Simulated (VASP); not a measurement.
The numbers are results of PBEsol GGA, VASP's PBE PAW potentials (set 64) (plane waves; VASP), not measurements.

VASP input:

**POSCAR**
```
HgO
1
    3.6034077701    -0.0000000000    -0.0000000000
   -1.8017038851     3.1206429742     0.0000000000
    0.0000000000    -0.0000000000     8.7347776398
Hg O
3 3
Direct
  0.7555359957   0.7555359957   0.0000000000
  0.2444640043   0.0000000000   0.6666670000
  1.0000000000   0.2444640043   0.3333330000
  0.4640753457   0.4640753457   0.5000000000
  0.5359246543   0.0000000000   0.1666670000
  0.0000000000   0.5359246543   0.8333330000
```

**INCAR**
```
ICHARG  =  11
ALGO  =  Normal
ENCUT  =  520   # plane-wave cut-off (eV)
GGA  =  PS   # PBEsol
LORBIT  =  11
NELM  =  100
LREAL  =  .FALSE.   # projection in real space or not
EDIFF  =  1E-7
SYSTEM  =  HgO
ISMEAR  =  0
LCHARG  =  .FALSE.
SIGMA  =  0.05
LMAXMIX  =  6   # l cut-off of mixed one-centre charges
PREC  =  Accurate
LWAVE  =  .FALSE.
LASPH  =  .TRUE.
```

File KPOINTS:
```
k-points along high-symmetry lines
10
Line-mode
Reciprocal
  0.000000   0.000000   0.000000 ! GAMMA
  0.500000   0.000000   0.000000 ! M

  0.500000   0.000000   0.000000 ! M
  0.333333   0.333333   0.000000 ! K

  0.333333   0.333333   0.000000 ! K
  0.000000   0.000000   0.000000 ! GAMMA

  0.000000   0.000000   0.000000 ! GAMMA
  0.000000   0.000000   0.500000 ! A

  0.000000   0.000000   0.500000 ! A
  0.500000   0.000000   0.500000 ! L

  0.500000   0.000000   0.500000 ! L
  0.333333   0.333333   0.500000 ! H

  0.333333   0.333333   0.500000 ! H
  0.000000   0.000000   0.500000 ! A

  0.500000   0.000000   0.500000 ! L
  0.500000   0.000000   0.000000 ! M

  0.333333   0.333333   0.500000 ! H
  0.333333   0.333333   0.000000 ! K
```

POTCAR, in this order: Hg O (PBE.64 set). Program: vasp_std. Read from the step before: CHGCAR.

The run wrote:

**OSZICAR**
```
       N       E                     dE             d eps       ncg     rms          rms(c)
DAV:   1     0.462998654796E+03    0.46300E+03   -0.28871E+04  5760   0.166E+03
DAV:   2     0.836647545860E+01   -0.45463E+03   -0.44241E+03  6472   0.425E+02
DAV:   3    -0.188180523619E+02   -0.27185E+02   -0.26908E+02  6976   0.105E+02
DAV:   4    -0.190905414146E+02   -0.27249E+00   -0.27236E+00  5976   0.109E+01
DAV:   5    -0.190933431756E+02   -0.28018E-02   -0.28013E-02  6896   0.912E-01
DAV:   6    -0.190934046442E+02   -0.61469E-04   -0.61468E-04  6104   0.107E-01
DAV:   7    -0.190934066919E+02   -0.20477E-05   -0.20477E-05  6768   0.156E-02
DAV:   8    -0.190934067746E+02   -0.82631E-07   -0.82580E-07  4664   0.258E-03
   1 F= -.19093407E+02 E0= -.19093407E+02  d E =-.189230E-18
```

File OUTCAR:
```
 val. band max:        0.9120315654   @ k =   0.1667   0.0000   0.5000

 cond. band min:       2.1391971632   @ k =   0.0370   0.0370   0.0000



 k-point     1 :       0.0000    0.0000    0.0000
  band No.  band energies     occupation
      1     -16.7394      2.00000
      2     -16.0651      2.00000
      3     -16.0650      2.00000
      4      -6.0740      2.00000
      5      -6.0740      2.00000
      6      -5.5523      2.00000
      7      -5.4318      2.00000
      8      -5.4318      2.00000
      9      -4.9294      2.00000
     10      -4.6532      2.00000
     11      -4.4672      2.00000
     12      -4.4672      2.00000
     13      -4.2566      2.00000
     14      -4.2566      2.00000
     15      -4.0954      2.00000
     16      -4.0954      2.00000
     17      -4.0498      2.00000
     18      -3.8608      2.00000
     19      -2.5763      2.00000
     20      -2.5763      2.00000
     21      -1.3176      2.00000
     22      -1.2103      2.00000
     23      -0.7551      2.00000
     24      -0.7551      2.00000
     25       0.4588      2.00000
     26       0.7689      2.00000
     27       0.7689      2.00000
     28       2.1483      0.00000
     29       4.2424      0.00000
     30       4.2424      0.00000
     31       7.9475      0.00000
     32       7.9476      0.00000

 k-point     2 :       0.0556    0.0000    0.0000
  band No.  band energies     occupation
      1     -16.7299      2.00000
      2     -16.0639      2.00000
      3     -16.0614      2.00000
      4      -6.0821      2.00000
      5      -6.0715      2.00000
      6      -5.5390      2.00000
      7      -5.4203      2.00000
      8      -5.3996      2.00000
      9      -4.9262      2.00000
     10      -4.6513      2.00000
     11      -4.4709      2.00000
     12      -4.4531      2.00000
     13      -4.2640      2.00000
     14      -4.2587      2.00000
     15      -4.1078      2.00000
     16      -4.0992      2.00000
     17      -4.0438      2.00000
...
```

The density is held fixed in this step, so its total energy and stress have no physical meaning. Without a dispersion term in the relaxation, distances and binding between the weakly bound layers, chains or molecules are unreliable, and so is what depends on them. Unless said otherwise, spin-orbit coupling is left out, though it shifts the bands of the heavy elements here.

The structure comes from a computed database's HgO entry (P3_221); how it stands against other phases isn't given here. It was relaxed first, which changed the volume by -9 %.
